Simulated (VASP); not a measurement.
Here is the system:

```yaml
crystal:
  lattice:
    - [5.87648, 0.00000, 0.00000]
    - [0.00000, 5.87648, 0.00000]
    - [0.00000, 0.00000, 20.49133]
  atoms:
    - { symbol: Au, position: [0.25000, 0.25000, 0.34986] }
    - { symbol: Au, position: [0.75000, 0.25000, 0.34986] }
    - { symbol: Au, position: [0.25000, 0.75000, 0.34986] }
    - { symbol: Au, position: [0.75000, 0.75000, 0.34986] }
    - { symbol: Au, position: [0.00000, 0.00000, 0.44934] }
    - { symbol: Au, position: [0.50000, 0.00000, 0.44934] }
    - { symbol: Au, position: [0.00000, 0.50000, 0.44934] }
    - { symbol: Au, position: [0.50000, 0.50000, 0.44934] }
    - { symbol: Au, position: [0.25000, 0.25000, 0.55066] }
    - { symbol: Au, position: [0.75000, 0.25000, 0.55066] }
    - { symbol: Au, position: [0.25000, 0.75000, 0.55066] }
    - { symbol: Au, position: [0.75000, 0.75000, 0.55066] }
    - { symbol: Au, position: [0.00000, 0.00000, 0.65014] }
    - { symbol: Au, position: [0.50000, 0.00000, 0.65014] }
    - { symbol: Au, position: [0.00000, 0.50000, 0.65014] }
    - { symbol: Au, position: [0.50000, 0.50000, 0.65014] }
```

The numbers are results of PBE GGA, VASP's PBE PAW potentials (set 64) (plane waves; VASP), not measurements. Settings: PREC = Normal, 400 eV cut-off, 5×5×1 Γ-centred mesh, first-order Methfessel-Paxton smearing of 0.10 eV, potentials Au.

Unless said otherwise, spin-orbit coupling is left out, though it shifts the bands of the heavy elements here.

Problem. What does the run give for the energy per atom (σ→0), band gap (on the k-mesh) with the smallest direct gap where there is one?

Solution. 
```yaml
band gap (on the k-mesh): none (metal, semimetal or under 0.01 eV)
energy per atom (σ→0): -2.982 eV/atom
```

Only differences to runs with the same potentials and settings are physical.

The cell is a thin slab with vacuum, built from Au (fcc): (100) face.
